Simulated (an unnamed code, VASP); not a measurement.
# TeIrSe (1T-IrSeTe, 1 layer) in two plane-wave programs, part 2 of 2

One calculation is typed for both programs; each brings its own data sets. How far apart do they land? The structure shown is the start of the unnamed-code relaxation below; VASP solves that cell, so the two are compared at the walk's first step.

VASP 6.6.1 and the unnamed code.

So far: Starting point; the unnamed code: relaxation, PBE.

### Step 3. VASP: single point, PBE, start cell

Level of this step: PBE, no spin polarisation; plane waves and PAW (Te, Ir, Se) (VASP).

The same cell, functional, mesh and smearing now go to VASP, with its own data sets.

Lines of VASP's logs that name or quote its potential files are left out.

INCAR reads:

```
SYSTEM = TeIrSe
PREC = Accurate
ENCUT = 400
EDIFF = 1E-06
NELM = 120
ISMEAR = -1
SIGMA = 0.05
LREAL = .FALSE.
ALGO = Normal
GGA = PE
NBANDS = 16
LASPH = .TRUE.
LORBIT = 11
LWAVE = .FALSE.
LCHARG = .FALSE.
ISIF = 2
LDIPOL = .TRUE.
IDIPOL = 3
DIPOL = 0.5 0.5 0.503
LVHAR = .TRUE.
GGA_COMPAT = .FALSE.
NELMDL = -8
```

POSCAR reads:

```
TeIrSe
1.0
    3.6853070000      0.0000000000      0.0000000000
   -1.8426530000      3.1915690000      0.0000000000
    0.0000000000      0.0000000000     19.9028290000
Te Ir Se
1 1 1
Direct
    0.6666664335      0.3333332289      0.4270749651
    0.0000000000      0.0000000000      0.5080350135
    0.3333332951      0.6666667711      0.5729250349
```

KPOINTS reads:

```
Automatic mesh
0
Gamma
12 12 1
0 0 0
```

Potentials, in the order of the species: Te, Ir and Se (PBE family, release 64).

Launch:

```console
> mpirun -np 1 vasp_std
```

Numbers of over 12 decimals in the logs are rounded to 6 here.

What it wrote:

```text
[banner, memory and clock lines left out]
running    1 mpi-ranks, on    1 nodes
 distrk:  each k-point on    1 cores,    1 groups
 distr:  one band on    1 cores,    1 groups

 POSCAR found type information on POSCAR TeIrSe
 POSCAR found :  3 types and       3 ions
 LDA part: xc-table for (Slater+PW92), standard interpolation
 POSCAR, INCAR and KPOINTS ok, starting setup
 FFT: planning ... GRIDC
 FFT: planning ... GRID_SOFT
 FFT: planning ... GRID
 WAVECAR not read
 entering main loop
       N       E                     dE             d eps       ncg     rms          rms(c)
DAV:   1     0.140114152608E+03    0.14011E+03   -0.60642E+03   608   0.766E+02
DAV:   2    -0.368337354749E+01   -0.14380E+03   -0.13588E+03   824   0.204E+02
DAV:   3    -0.160896072607E+02   -0.12406E+02   -0.12262E+02   840   0.635E+01
DAV:   4    -0.163360874383E+02   -0.24648E+00   -0.24440E+00   832   0.107E+01
DAV:   5    -0.163409614371E+02   -0.48740E-02   -0.48715E-02   976   0.123E+00
DAV:   6    -0.163409989241E+02   -0.37487E-04   -0.37487E-04   872   0.935E-02
DAV:   7    -0.163409999961E+02   -0.10720E-05   -0.10720E-05   976   0.133E-02
DAV:   9    -0.160616610734E+02    0.27934E+00   -0.15141E+00   920   0.143E+01    0.658E+00
DAV:  10    -0.160548279556E+02    0.68331E-02   -0.10430E+00   928   0.125E+01    0.351E+00
DAV:  11    -0.159396195598E+02    0.11521E+00   -0.31730E-01   824   0.754E+00    0.775E-01
DAV:  12    -0.159395991114E+02    0.20448E-04   -0.33721E-02   824   0.113E+00    0.361E-01
DAV:  13    -0.159393012001E+02    0.29791E-03   -0.32990E-03   872   0.457E-01    0.217E-01
DAV:  14    -0.159392943650E+02    0.68351E-05   -0.37303E-04   888   0.121E-01    0.119E-01
DAV:  15    -0.159392140815E+02    0.80283E-04   -0.38387E-04   904   0.116E-01    0.328E-02
[...]
DAV:  19    -0.159393959159E+02   -0.68567E-04   -0.15612E-05   784   0.140E-02    0.671E-03
DAV:  20    -0.159394138900E+02   -0.17974E-04   -0.16823E-06   664   0.103E-02    0.281E-03
DAV:  21    -0.159394289552E+02   -0.15065E-04   -0.12323E-06   584   0.539E-03    0.250E-03
DAV:  22    -0.159394330777E+02   -0.41224E-05   -0.29062E-07   616   0.237E-03    0.221E-03
DAV:  23    -0.159394352074E+02   -0.21297E-05   -0.68424E-08   672   0.121E-03    0.710E-04
DAV:  24    -0.159394370705E+02   -0.18632E-05   -0.15828E-07   640   0.240E-03    0.546E-04
DAV:  25    -0.159394387889E+02   -0.17184E-05   -0.43259E-08   616   0.120E-03    0.664E-04
DAV:  26    -0.159394395604E+02   -0.77149E-06   -0.15133E-08   640   0.505E-04
   1 F= -.15939440E+02 E0= -.15928442E+02  d E =-.219960E-01
```

From OUTCAR (step 3):

```text
ion  position               nearest neighbor table
   1  0.667  0.333  0.427-   2 2.67   2 2.67   2 2.67
   2  0.000  0.000  0.508-   3 2.49   3 2.49   3 2.49   1 2.67   1 2.67   1 2.67
   3  0.333  0.667  0.573-   2 2.49   2 2.49   2 2.49

  LATTYP: Found a hexagonal cell.
 ALAT       =     3.6853070000
 C/A-ratio  =     5.4005891504

 Subroutine GETGRP returns: Found  6 space group operations
 (whereof  6 operations were pure point group operations)

The static configuration has the point symmetry C_3v.

 Found     19 irreducible k-points:

   k-points           NKPTS =     19   k-points in BZ     NKDIM =     19   number of bands    NBANDS=     16

   dimension x,y,z NGX =    24 NGY =   24 NGZ =  140
   dimension x,y,z NGXF=    48 NGYF=   48 NGZF=  280

   ENCUT  =  400.0 eV  29.40 Ry    5.42 a.u.   6.01  6.01 32.46*2*pi/ulx,y,z

   NELECT =      21.0000    total number of electrons

 k-points in reciprocal lattice and weights: Automatic mesh
   0.00000000  0.00000000  0.00000000       0.007
   0.08333333  0.00000000  0.00000000       0.042
   0.16666667  0.00000000  0.00000000       0.042
   0.25000000  0.00000000  0.00000000       0.042
   0.33333333  0.00000000  0.00000000       0.042
   0.41666667  0.00000000  0.00000000       0.042
   0.50000000  0.00000000  0.00000000       0.021
   0.08333333  0.08333333  0.00000000       0.042
   0.16666667  0.08333333  0.00000000       0.083
[...]
0.33333333  0.25000000  0.00000000       0.083
   0.33333333  0.33333333  0.00000000       0.014

 dipolmoment           0.000000      0.000000      0.014977 electrons x Angstroem

 average (electrostatic) potential at core
       1 -96.2777       2 -59.6714       3 -60.3425

 E-fermi :  -1.5733

 k-point     1 :       0.0000    0.0000    0.0000
  band No.  band energies     occupation
    ...
      5      -6.1894      2.00000
      6      -3.7975      2.00000
      7      -3.7975      2.00000
      8      -3.4140      2.00000
      9      -2.2482      2.00000
     10      -1.3290      0.01500
     11      -1.3290      0.01500
     12       1.7562      0.00000
     13       1.7562      0.00000
     14       2.2226      0.00000
    ...

 k-point     2 :       0.0833    0.0000    0.0000
  band No.  band energies     occupation
    ...
      5      -6.1491      2.00000
      6      -3.9594      2.00000
      7      -3.8799      2.00000
      8      -3.3594      2.00000
      9      -2.4221      2.00000
     10      -1.3495      0.02250
     11      -1.2915      0.00711
     12       1.1291      0.00000
     13       1.5988      0.00000
     14       2.4464      0.00000
    ...

 k-point     3 :       0.1667    0.0000    0.0000
  band No.  band energies     occupation
    ...
      5      -6.0483      2.00000
      6      -4.5749      2.00000
      7      -4.0431      2.00000
      8      -3.4201      2.00000
      9      -2.5103      2.00000
     10      -1.3943      0.05426
     11      -1.2938      0.00744
     12       0.2335      0.00000
     13       1.3176      0.00000
     14       2.8791      0.00000
    ...

  Total        1.4857222      1.4857217      0.2531659      0.0000002      0.0000000      0.0000000
  in kB       10.1684666     10.1684635      1.7326989      0.0000016      0.0000000      0.0000000
  external PRESSURE =       7.3565430 kB  Pullay stress =       0.0000000 kB

  energy-cutoff  :      400.00
  volume of cell :      234.10
      direct lattice vectors                 reciprocal lattice vectors
     3.685307000  0.000000000  0.000000000     0.271347814  0.156662715  0.000000000
    -1.842653000  3.191569000  0.000000000     0.000000000  0.313325515  0.000000000
     0.000000000  0.000000000 19.902829000     0.000000000  0.000000000  0.050244114

 POSITION                                       TOTAL-FORCE (eV/Angst)
 -----------------------------------------------------------------------------------
      1.84265      1.06386      8.50000         0.000000      0.000000     -0.251672
      0.00000      0.00000     10.11133        -0.000000     -0.000000      0.361571
     -0.00000      2.12771     11.40283        -0.000000     -0.000000     -0.109899
 -----------------------------------------------------------------------------------
    total drift:                                0.000291     -0.000018      0.000014

  FREE ENERGIE OF THE ION-ELECTRON SYSTEM (eV)
  ---------------------------------------------------
  free  energy   TOTEN  =       -15.9394395604 eV

  energy  without entropy=      -15.9174435666  energy(sigma->0) =      -15.92844156

 vacuum level on the upper side and lower side of the slab         3.403         3.173

 total charge
# of ion       s       p       d       tot
------------------------------------------
    1        1.389   1.909   0.060   3.358
    2        0.642   0.597   7.143   8.382
    3        1.470   2.246   0.072   3.788
--------------------------------------------------
tot          3.501   4.752   7.275  15.528

[... 3 further parts left out ...]
```

This run has no spin polarisation, so a moment on Ir, if there is one, isn't seen. Its electron count is odd, so without a moment it is a metal by construction.

### Step 4. Differences

Known differences besides the potentials themselves: the data sets hold 49 valence electrons in the unnamed code (on its default PAW (the set named soft_2) files) and 21 in VASP; the cutoff is 420 eV in the unnamed code and 400 eV in VASP. Total energies have different zeros and are not compared.

Forces (eV/Å; atoms numbered as in POSCAR):

```csv
atom,"unnamed code x, y, z","VASP x, y, z"
Te1,"0.000, 0.000, -0.251","0.000, 0.000, -0.252"
Ir2,"0.000, 0.000, 0.399","0.000, 0.000, 0.362"
Se3,"0.000, 0.000, -0.148","0.000, 0.000, -0.110"
```

The forces differ by 18 meV/Å r.m.s., which is 11.8 % of the r.m.s. force of 0.151 eV/Å (both taken over all components). Where the cell holds vacuum, a pressure given here is an average over it and none of the material.

### Step 5. What came out

```yaml
r_m_s_force_difference_single_point_pbe_start_cell: 18 meV/Å
```

The r.m.s. force difference is 18 meV/Å (single point, PBE, start cell), beyond the 12 meV/Å picked in this series as the mark of a large difference. The data sets hold unlike numbers of valence electrons (49 in the unnamed code and 21 in VASP), so part of the differences may come from the potentials. What causes the difference of the single point, PBE, start cell pair stays open here. Such differences can come from data sets, numerical settings and the points named under the comparisons, not from the functional's error against experiment.

[Lines on the potential files, build, host, timing and source positions are cut from VASP's logs without a mark.]

[Logs are printed without paths, hosts, clocks, repeated set-up lines and the standing remarks that a program may print on its own settings, such as how far it seeks lower states.]

[Hosts, paths, dates, database ids (printed as entryN), source tags and the programs' standing remarks are cut or masked in the printed files.]

[VASP runs that did not converge can be left out without a line of their own.]
